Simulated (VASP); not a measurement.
Method: AM05 GGA, VASP's PBE PAW potentials (set 64) (plane waves; VASP).

Input for VASP

INCAR:
```
! general
SYSTEM  = TiSe2
PREC    = Accurate
ENCUT   = 520
LREAL   = .FALSE.
LASPH   = .TRUE.

! electronic loop
EDIFF   = 1E-6
NELM    = 100
ALGO    = Normal
LMAXMIX = 4

! smearing
ISMEAR  = 1
SIGMA   = 0.1

! functional
GGA     = AM

! ions
IBRION  = 2
NSW     = 60
ISIF    = 3
EDIFFG  = -0.02

! output
LWAVE   = .FALSE.
LCHARG  = .FALSE.
```

KPOINTS:
```
kpoints
0
gamma
  9 9 5
0 0 0
```

**POSCAR**
```
TiSe2
1.0
  1.7373883313  -3.0092449289   0.0000000000
  1.7373883313   3.0092449289   0.0000000000
  0.0000000000   0.0000000000   6.0599099792
Ti Se
1 2
Cart
  0.0000000000   0.0000000000   0.0000000000
  1.7373883313   1.0030836491   1.5466690951
  1.7373883313  -1.0030836491   4.5132408841
```

POTCAR, in this order: Ti_sv Se (PBE.64 set). Program: vasp_std.

Output

**OSZICAR**
```
       N       E                     dE             d eps       ncg     rms          rms(c)
DAV:   1     0.202887071391E+03    0.20289E+03   -0.11800E+04  1600   0.148E+03
DAV:   2    -0.885067006247E-01   -0.20298E+03   -0.20076E+03  1712   0.371E+02
DAV:   3    -0.210191142434E+02   -0.20931E+02   -0.20501E+02  2568   0.106E+02
DAV:   4    -0.215675965265E+02   -0.54848E+00   -0.54833E+00  1872   0.179E+01
DAV:   5    -0.215903265047E+02   -0.22730E-01   -0.22728E-01  2624   0.309E+00    0.130E+01
DAV:   6    -0.202278188087E+02    0.13625E+01   -0.44028E+01  2152   0.492E+01    0.107E+01
DAV:   7    -0.189347766067E+02    0.12930E+01   -0.26276E+01  2280   0.343E+01    0.487E+00
DAV:   8    -0.186964626782E+02    0.23831E+00   -0.34861E+00  1984   0.145E+01    0.189E+00
DAV:   9    -0.186553575397E+02    0.41105E-01   -0.37572E-01  2008   0.476E+00    0.404E-01
DAV:  10    -0.186566467918E+02   -0.12893E-02   -0.17667E-02  1944   0.117E+00    0.207E-01
DAV:  11    -0.186567956796E+02   -0.14889E-03   -0.14146E-02  2320   0.790E-01    0.160E-01
DAV:  12    -0.186563514674E+02    0.44421E-03   -0.24775E-03  2224   0.337E-01    0.401E-02
DAV:  13    -0.186563622412E+02   -0.10774E-04   -0.63091E-05  1752   0.630E-02    0.211E-02
DAV:  14    -0.186563555430E+02    0.66982E-05   -0.55779E-05  2448   0.477E-02    0.367E-03
DAV:  15    -0.186563568512E+02   -0.13082E-05   -0.27380E-06  1656   0.133E-02    0.187E-03
DAV:  16    -0.186563568519E+02   -0.68485E-09   -0.57403E-07   944   0.498E-03
   1 F= -.18656357E+02 E0= -.18656388E+02  d E =-.186564E+02
       N       E                     dE             d eps       ncg     rms          rms(c)
DAV:   1    -0.186576130935E+02   -0.12562E-02   -0.38942E-02  1760   0.249E+00    0.240E-01
DAV:   2    -0.186570662945E+02    0.54680E-03   -0.71984E-03  1648   0.888E-01    0.115E-01
DAV:   3    -0.186568230380E+02    0.24326E-03   -0.33935E-03  2128   0.358E-01    0.925E-02
DAV:   4    -0.186566932985E+02    0.12974E-03   -0.92745E-04  2184   0.278E-01    0.302E-02
DAV:   5    -0.186566998151E+02   -0.65166E-05   -0.58680E-05  1976   0.656E-02    0.181E-02
DAV:   6    -0.186567036708E+02   -0.38556E-05   -0.19514E-05  2760   0.272E-02    0.708E-03
DAV:   7    -0.186567036437E+02    0.27079E-07   -0.81794E-07   928   0.794E-03
   2 F= -.18656704E+02 E0= -.18656743E+02  d E =-.346792E-03
       N       E                     dE             d eps       ncg     rms          rms(c)
DAV:   1    -0.186572993986E+02   -0.59573E-03   -0.22435E-02  1768   0.189E+00    0.182E-01
DAV:   2    -0.186569833168E+02    0.31608E-03   -0.41648E-03  1632   0.674E-01    0.870E-02
DAV:   3    -0.186568428535E+02    0.14046E-03   -0.19375E-03  2128   0.271E-01    0.695E-02
DAV:   4    -0.186567694198E+02    0.73434E-04   -0.52804E-04  2176   0.209E-01    0.230E-02
DAV:   5    -0.186567730247E+02   -0.36049E-05   -0.33951E-05  1976   0.499E-02    0.137E-02
DAV:   6    -0.186567750905E+02   -0.20658E-05   -0.11220E-05  2616   0.207E-02    0.531E-03
DAV:   7    -0.186567750256E+02    0.64913E-07   -0.48130E-07   904   0.606E-03
   3 F= -.18656775E+02 E0= -.18656806E+02  d E =-.418174E-03
```

**OUTCAR**
```
------------------------ aborting loop because EDIFF is reached ----------------------------------------
  FORCE on cell =-STRESS in cart. coord.  units (eV):
  Direction    XX          YY          ZZ          XY          YZ          ZX
  --------------------------------------------------------------------------------------
  Total       -0.0119730     -0.0119730      0.0420193      0.0000000      0.0000000      0.0000000
  in kB       -0.3016931     -0.3016932      1.0587961      0.0000000      0.0000000      0.0000000
  external PRESSURE =       0.1518033 kB  Pullay stress =       0.0000000 kB
  volume of cell :       63.58
      direct lattice vectors                 reciprocal lattice vectors
     1.741713331 -3.016736048  0.000000000     0.287073648 -0.165742044  0.000000000
     1.741713331  3.016736048  0.000000000     0.287073648  0.165742044 -0.000000000
     0.000000000  0.000000000  6.050669938     0.000000000  0.000000000  0.165270955
  FREE ENERGIE OF THE ION-ELECTRON SYSTEM (eV)
  ---------------------------------------------------
  free  energy   TOTEN  =       -18.6567750256 eV

  energy  without entropy=      -18.6568674456  energy(sigma->0) =      -18.65680583

 reached required accuracy - stopping structural energy minimisation
```
(Selected blocks of OUTCAR.)

### CONTCAR
```
TiSe2
   1.00000000000000
     1.7417133306883654   -3.0167360480808116    0.0000000000000000
     1.7417133306883654    3.0167360480808116    0.0000000000000000
     0.0000000000000000    0.0000000000000000    6.0506699381495856
  Ti              Se
     1     2
Direct
     0.0000000000000000    0.0000000000000000    0.0000000000000000
     0.3333330000000032    0.6666669999999968    0.2546016778092057
     0.6666669999999968    0.3333330000000032    0.7453983221907943
```

Without a dispersion term in the relaxation, distances and binding between the weakly bound layers, chains or molecules are unreliable, and so is what depends on them.

The compound is TiSe2 in the 1T layered structure. This run relaxes it. Symmetry was kept, so distortions that lower it aren't found. The start is the result of an earlier pass.
